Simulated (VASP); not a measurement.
A VASP calculation is set up with these files.

**INCAR**
```
SYSTEM = BN
PREC = Accurate
ENCUT = 520
EDIFF = 1E-6
NELM = 100
ALGO = Normal
LREAL = .FALSE.
LASPH = .TRUE.
ISMEAR = 1
SIGMA = 0.3
GGA = PE
LWAVE = .FALSE.
LCHARG = .FALSE.
ISIF = 2
```

**KPOINTS**
```
Automatic mesh
0
Gamma
8 8 3
0 0 0
```

File POSCAR:
```
BN
1
    1.2520000000    -2.1685280000     0.0000000000
    1.2520000000     2.1685280000     0.0000000000
    0.0000000000     0.0000000000     6.6600000000
B N
2 2
Direct
  0.3333330000   0.6666670000   0.2500000000
  0.6666670000   0.3333330000   0.7500000000
  0.6666670000   0.3333330000   0.2500000000
  0.3333330000   0.6666670000   0.7500000000
```

POTCAR, in this order: B N (PBE.64 set). Program: vasp_std.

**Question.** One choice in this input is risky. Which, and does it do harm here?

**Answer.** The risk: Methfessel-Paxton smearing was used on a material with a gap. Here it does little harm: the run (PBE GGA, plane waves, VASP's PBE PAW potentials (set 64)) converges to a free energy of -35.1528 eV per cell and a pressure of 3.39 GPa, against -35.1545 eV and 3.40 GPa with Gaussian smearing of 0.05 eV. The small shift comes from the wide smearing, which gives states at the top of the valence band occupations other than 2, though the material has a gap.
### OSZICAR
```
       N       E                     dE             d eps       ncg     rms          rms(c)
DAV:   1     0.641689977187E+02    0.64169E+02   -0.83868E+03   480   0.123E+03
DAV:   2    -0.342929508384E+02   -0.98462E+02   -0.89341E+02   692   0.265E+02
DAV:   3    -0.386679272931E+02   -0.43750E+01   -0.43459E+01   600   0.586E+01
DAV:   4    -0.387148289854E+02   -0.46902E-01   -0.46848E-01   600   0.657E+00
DAV:   5    -0.387155315090E+02   -0.70252E-03   -0.70241E-03   596   0.788E-01    0.113E+01
DAV:   6    -0.355193347983E+02    0.31962E+01   -0.80871E+00   552   0.233E+01    0.509E+00
DAV:   7    -0.352320700410E+02    0.28726E+00   -0.48218E-01   600   0.614E+00    0.314E+00
DAV:   8    -0.351545374009E+02    0.77533E-01   -0.28508E-01   588   0.412E+00    0.386E-01
DAV:   9    -0.351518164215E+02    0.27210E-02   -0.10723E-02   592   0.946E-01    0.184E-01
DAV:  10    -0.351527427066E+02   -0.92629E-03   -0.12279E-03   564   0.309E-01    0.376E-02
DAV:  11    -0.351528417432E+02   -0.99037E-04   -0.20238E-04   608   0.127E-01    0.281E-02
DAV:  12    -0.351528372603E+02    0.44829E-05   -0.47434E-05   584   0.612E-02    0.438E-03
DAV:  13    -0.351528375429E+02   -0.28268E-06   -0.16458E-06   492   0.124E-02
   1 F= -.35152838E+02 E0= -.35153823E+02  d E =0.295650E-02
```

The compound is BN in the hex structure. The cell was not relaxed at this level.
